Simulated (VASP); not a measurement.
# Pb2SO (alpha-NaFeO2 type (invented)) (R-3m) in VASP: notebook

The runs below take Pb2SO (alpha-NaFeO2 type (invented)) through single point, relaxation of cell and atoms, with PBE.

All numbers are computed with VASP 6.6.1; they aren't measurements. Logs are shortened: lines on timing, memory, paths and dates and some standing lists are left out, and cuts for length are marked.

### 1 The cell of the first run

Symmetry: R-3m, No. 166, trigonal system. The conventional cell has a = 3.960 Å, b = 3.960 Å, c = 19.658 Å, α = 90.00°, β = 90.00°, γ = 120.00°. O (site symmetry -3m) has 6 Pb at 2.68 Å within 3.5 Å. S (site symmetry -3m) has 6 Pb at 2.95 Å and 6 S at 3.96 Å and 6 O at 4.00 Å within 4.0 Å. Pb (site symmetry 3m) has 3 O at 2.68 Å and 3 S at 2.95 Å and 3 Pb at 3.62 Å within 3.7 Å.

### 2 Single point, PBE

INCAR

```
ALGO = Normal
EDIFF = 1E-6
ENCUT = 520
GGA = PE
ISIF = 2
ISMEAR = 0
LASPH = True
LCHARG = True
LELF = True
LREAL = False
LVHAR = True
LWAVE = False
NBANDS = 28
NELM = 80
PREC = Accurate
SIGMA = 0.1
```

KPOINTS

```
k-points
0
Gamma
  6 6 6
```

POSCAR

```
Pb2SO
1.0
    1.9798136243      1.1430460972      6.5525098549
   -1.9798136243      1.1430460972      6.5525098549
    0.0000000000     -2.2860916896      6.5525099429
O S Pb
1 1 2
Direct
    1.0000000000      0.0000000000      0.0000000000
    0.5000000000      0.5000000000      0.5000000000
    0.2618936822      0.2618936822      0.2618936822
    0.7381063178      0.7381063178      0.7381063178
```

Potentials or basis: VASP PAW PBE potentials, release 64 (O, S, Pb_d).

Launch:

```bash
> cat potpaw_PBE.64/O/POTCAR potpaw_PBE.64/S/POTCAR potpaw_PBE.64/Pb_d/POTCAR > POTCAR
> mpirun -np 1 vasp_std > vasp.out
```

OUTCAR:

```text
EDIFF = 1E-6
   ENCUT = 520
   GGA = PE
   ISIF = 2
   ISMEAR = 0
   LASPH = True
   LREAL = False
   NELM = 80
   PREC = Accurate

 ion  position               nearest neighbor table
   1  0.000  0.000  0.000-   4 2.68   3 2.68   4 2.68   4 2.68   3 2.68   3 2.68
   2  0.500  0.500  0.500-   3 2.95   4 2.95   3 2.95   3 2.95   4 2.95   4 2.95
   3  0.262  0.262  0.262-   1 2.68   1 2.68   1 2.68   2 2.95   2 2.95   2 2.95   4 3.62   4 3.62
                             4 3.62
   4  0.738  0.738  0.738-   1 2.68   1 2.68   1 2.68   2 2.95   2 2.95   2 2.95   3 3.62   3 3.62
                             3 3.62

  LATTYP: Found a trigonal (rhomboedric) cell.
 ALAT       =     6.9398560335
 COS(alpha) =     0.8372287531

  Lattice vectors:

 A1 = (   1.9798136243,   1.1430460972,   6.5525098549)
 A2 = (  -1.9798136243,   1.1430460972,   6.5525098549)
 A3 = (   0.0000000000,  -2.2860916896,   6.5525099429)

Analysis of symmetry for initial positions (statically):
=====================================================================
 Subroutine PRICEL returns:
 Original cell was already a primitive cell.

 Routine SETGRP: Setting up the symmetry group for a
 trigonal (rhombohedral) supercell.

 Subroutine GETGRP returns: Found 12 space group operations
 (whereof 12 operations were pure point group operations)
 out of a pool of 12 trial point group operations.

The static configuration has the point symmetry D_3d.

Analysis of symmetry for dynamics (positions and initial velocities):
=====================================================================
 Subroutine PRICEL returns:
 Original cell was already a primitive cell.

 Routine SETGRP: Setting up the symmetry group for a
 trigonal (rhombohedral) supercell.

 Subroutine GETGRP returns: Found 12 space group operations
 (whereof 12 operations were pure point group operations)
 out of a pool of 12 trial point group operations.

The dynamic configuration has the point symmetry D_3d.

 Subroutine INISYM returns: Found 12 space group operations
 (whereof 12 operations are pure point group operations),
 and found     1 'primitive' translations

----------------------------------------------------------------------------------------

                                     Primitive cell

  volume of cell :      88.9707

  direct lattice vectors                    reciprocal lattice vectors
     1.979813624  1.143046097  6.552509855     0.252549025  0.145809249  0.050871088
    -1.979813624  1.143046097  6.552509855    -0.252549025  0.145809249  0.050871088
     0.000000000 -2.286091690  6.552509943     0.000000000 -0.291618494  0.050871100

  length of vectors
     6.939856034  6.939856034  6.939856033     0.296022321  0.296022321  0.296022321

  position of ions in fractional coordinates (direct lattice)
     0.000000000  0.000000000  0.000000000
     0.500000000  0.500000000  0.500000000
     0.261893682  0.261893682  0.261893682
     0.738106318  0.738106318  0.738106318

  ion indices of the primitive-cell ions
   primitive index   ion index
                 1           1
                 2           2
                 3           3
                 4           4

----------------------------------------------------------------------------------------

 KPOINTS: k-points

Automatic generation of k-mesh.
 Grid dimensions read from file:
 generate k-points for:    6    6    6

 Generating k-lattice:

  Cartesian coordinates                     Fractional coordinates (reciprocal lattice)
     0.042091504  0.024301541  0.008478515     0.166666667  0.000000000 -0.000000000
    -0.042091504  0.024301541  0.008478515     0.000000000  0.166666667 -0.000000000
     0.000000000 -0.048603082  0.008478517    -0.000000000 -0.000000000  0.166666667

  Length of vectors
     0.049337054  0.049337054  0.049337054

  Shift w.r.t. Gamma in fractional coordinates (k-lattice)
     0.000000000  0.000000000  0.000000000

 Subroutine IBZKPT returns following result:
 ===========================================

 Found     32 irreducible k-points:

 Following reciprocal coordinates:
            Coordinates               Weight
  0.000000  0.000000  0.000000      1.000000
  0.166667  0.000000  0.000000      6.000000
  0.333333  0.000000 -0.000000      6.000000
  0.500000  0.000000 -0.000000      3.000000
  0.166667  0.166667  0.000000      6.000000
  0.333333  0.166667 -0.000000     12.000000
[... 16 lines left out ...]
  0.500000  0.500000  0.166667      6.000000
 -0.333333  0.500000  0.166667     12.000000
 [... further k-points ...]
   k-points           NKPTS =     32   k-points in BZ     NKDIM =     32   number of bands    NBANDS=     28
   number of dos      NEDOS =    301   number of ions     NIONS =      4
   total plane-waves  NPLWV = 157464
   dimension x,y,z NGX =    54 NGY =   54 NGZ =   54
   dimension x,y,z NGXF=   108 NGYF=  108 NGZF=  108
   ions per type =               1   1   2
   NGX,Y,Z   is equivalent  to a cutoff of  12.94, 12.94, 12.94 a.u.
   NGXF,Y,Z  is equivalent  to a cutoff of  25.87, 25.87, 25.87 a.u.
 SYSTEM =  unknown system
   PREC   = accura    normal or accurate (medium, high low for compatibility)
   ISTART =      0    job   : 0-new  1-cont  2-samecut
   ICHARG =      2    charge: 1-file 2-atom 10-const
   ISPIN  =      1    spin polarized calculation?
   LNONCOLLINEAR =      F non collinear calculations
   LSORBIT =      F    spin-orbit coupling
   LASPH  =      T    aspherical Exc in radial PAW
   ENCUT  =  520.0 eV  38.22 Ry    6.18 a.u.  12.90 12.90 12.90*2*pi/ulx,y,z
   NELM   =     80;   NELMIN=  2; NELMDL= -5     # of ELM steps
   EDIFF  = 0.1E-05   stopping-criterion for ELM
   LREAL  =      F    real-space projection
   EDIFFG = 0.1E-04   stopping-criterion for IOM
   NSW    =      0    number of steps for IOM
   IBRION =     -1    ionic relax: 0-MD 1-quasi-New 2-CG
   NFREE  =      0    steps in history (QN), initial steepest desc. (CG)
   ISIF   =      2    stress and relaxation
   ISYM   =      2    0-nonsym 1-usesym 2-fastsym
   POTIM  = 0.5000    time-step for ionic-motion
   TEBEG  =    0.0;   TEEND  =   0.0 temperature during run
   PSTRESS=    0.0 pullay stress
   NELECT =      40.0000    total number of electrons
   NUPDOWN=      -1.0000    fix difference up-down
   EMIN   =  10.00;   EMAX   =-10.00  energy-range for DOS
   EFERMI =   0.00;   METHOD = LEGACY
   ISMEAR =     0;   SIGMA  =   0.10  broadening in eV -4-tet -1-fermi 0-gaus
   EFERMI_NEDOS =   21; number of points for ismear=-14 and -15
   IALGO  =     38    algorithm
   IMIX   =      4    mixing-type and parameters
     AMIX     =   0.40;   BMIX     =  1.00
     AMIX_MAG =   1.60;   BMIX_MAG =  1.00
  volume/ion in A,a.u.               =      22.24       150.10
  Fermi-wavevector in a.u.,A,eV,Ry     =   1.254140  2.369980 21.400140  1.572866
  Thomas-Fermi vector in A             =   2.387959
   LORBIT       =      0    0 simple, 1 ext, 2 COOP (PROOUT), +10 PAW based schemes
   GGA     = PE    functional components
   LHFCALC =     F    Hartree Fock is set to
   AEXX    =    0.0000 exact exchange contribution
   IVDW    =     0    specifies the selected vdW correction
   LEPSILON=     F    determine dielectric tensor
   LRPA    =     F    only Hartree local field effects (RPA)
 non-spin polarized calculation
 Gauss-broadening in eV      SIGMA  =   0.10
  energy-cutoff  :      520.00
  volume of cell :       88.97
 maximum number of plane-waves:      2425
 NGX is ok and might be reduce to    54
   NGX = 25   NGY = 25   NGZ = 25

 number of electron      40.0000000 magnetization

 Free energy of the ion-electron system (eV)
  ---------------------------------------------------
  ext. energy  EPLUGINS =         0.00000000
  ---------------------------------------------------
  free energy    TOTEN  =       -18.98246028 eV

  energy without entropy =      -18.98106962  energy(sigma->0) =      -18.98176495

 E-fermi :   5.9674     XC(G=0): -10.0293

 val. band max:        5.9540691301   @ k =   0.5000   0.5000  -0.0000
 cond. band min:       6.1584330567   @ k =   0.0000   0.0000   0.0000
 fundamental gap:      0.2043639267
 Fermi energy:         5.9673810502

 k-point     1 :       0.0000    0.0000    0.0000
  band No.  band energies     occupation
      1     -11.1989      2.00000
      2     -10.7726      2.00000
      3     -10.7726      2.00000
      4     -10.7659      2.00000
      5     -10.7637      2.00000
      6     -10.7637      2.00000
[... 20 lines left out ...]
     27      13.4957      0.00000
     28      14.1591      0.00000

 k-point     2 :       0.1667    0.0000    0.0000
  band No.  band energies     occupation
      1     -11.3165      2.00000
      2     -10.7839      2.00000
      3     -10.7643      2.00000
      4     -10.7436      2.00000
      5     -10.7409      2.00000
      6     -10.7355      2.00000
[... 20 lines left out ...]
     27      13.1051      0.00000
     28      14.4107      0.00000

 k-point     3 :       0.3333    0.0000   -0.0000
  band No.  band energies     occupation
      1     -11.4691      2.00000
      2     -10.7956      2.00000
      3     -10.7595      2.00000
      4     -10.7577      2.00000
      5     -10.7398      2.00000
      6     -10.7059      2.00000
[... 20 lines left out ...]
     27      12.6621      0.00000
     28      14.7126      0.00000

 k-point     4 :       0.5000    0.0000   -0.0000
  band No.  band energies     occupation
      1     -11.5265      2.00000
      2     -10.7989      2.00000
      3     -10.7865      2.00000
      4     -10.7611      2.00000
      5     -10.7478      2.00000
      6     -10.6917      2.00000
[... 578 lines left out ...]
     27      13.3884      0.00000
     28      15.3343      0.00000

 k-point    23 :       0.5000    0.5000    0.1667
  band No.  band energies     occupation
      1     -11.4791      2.00000
      2     -10.8095      2.00000
      3     -10.7722      2.00000
      4     -10.7540      2.00000
      5     -10.7427      2.00000
      6     -10.6883      2.00000
[... 20 lines left out ...]
     27      12.0070      0.00000
     28      14.7171      0.00000

 k-point    24 :      -0.3333    0.5000    0.1667
  band No.  band energies     occupation
      1     -11.5271      2.00000
      2     -10.8109      2.00000
      3     -10.7880      2.00000
      4     -10.7530      2.00000
      5     -10.7372      2.00000
      6     -10.7063      2.00000
[... 20 lines left out ...]
     27      12.4070      0.00000
     28      14.6662      0.00000

 [... further k-points ...]

------------------------ aborting loop because EDIFF is reached ----------------------------------------

  FORCE on cell =-STRESS in cart. coord.  units (eV):
  Direction    XX          YY          ZZ          XY          YZ          ZX
  --------------------------------------------------------------------------------------
  -------------------------------------------------------------------------------------
  Total       -0.0488927     -0.0488927     -0.2431375     -0.0000000     -0.0000000      0.0000000
  in kB       -0.8804561     -0.8804561     -4.3784009     -0.0000000     -0.0000001      0.0000000
  external PRESSURE =      -2.0464377 kB  Pullay stress =       0.0000000 kB

 VOLUME and BASIS-vectors are now :
 -----------------------------------------------------------------------------
  energy-cutoff  :      520.00
  volume of cell :       88.97
      direct lattice vectors                 reciprocal lattice vectors
     1.979813624  1.143046097  6.552509855     0.252549025  0.145809249  0.050871088
    -1.979813624  1.143046097  6.552509855    -0.252549025  0.145809249  0.050871088
     0.000000000 -2.286091690  6.552509943     0.000000000 -0.291618494  0.050871100

 POSITION                                       TOTAL-FORCE (eV/Angst)
 -----------------------------------------------------------------------------------
      0.00000      0.00000      0.00000         0.000000      0.000000      0.000000
      0.00000      0.00000      9.82876         0.000000      0.000000      0.000000
      0.00000      0.00000      5.14818         0.000000     -0.000000     -0.050953
      0.00000      0.00000     14.50935         0.000000      0.000000      0.050953
 -----------------------------------------------------------------------------------
    total drift:                               -0.000000     -0.000000      0.000000

  FREE ENERGIE OF THE ION-ELECTRON SYSTEM (eV)
  ---------------------------------------------------
  free  energy   TOTEN  =       -18.9824602791 eV

  energy  without entropy=      -18.9810696216  energy(sigma->0) =      -18.98176495
```

Wall time 5.8 min (1 thread of Intel Xeon Platinum 8375C at 2.90GHz (Ice Lake), shared host); peak memory 0.42 GiB.

What came out:

```
Free energy            : -18.9825 eV
Pressure               : -0.2 GPa
Largest force          : 0.051 eV/Å
Band gap on the k mesh : zero (bands 20 and 21 overlap by 0.20 eV)
```

Forces on the atoms (eV/Å):
```
O    0.000  0.000  0.000
S    0.000  0.000  0.000
Pb   0.000  0.000 -0.051
Pb   0.000  0.000  0.051
```

Stress tensor (GPa, compression positive):
```
-0.09  0.00  0.00
 0.00 -0.09  0.00
 0.00  0.00 -0.44
```

Caveat: semilocal functionals underestimate gaps, so a narrow gap can read as zero; spin-orbit coupling is left out, which moves the levels of the heavy elements.

(Part 1 of 2 ends here.)
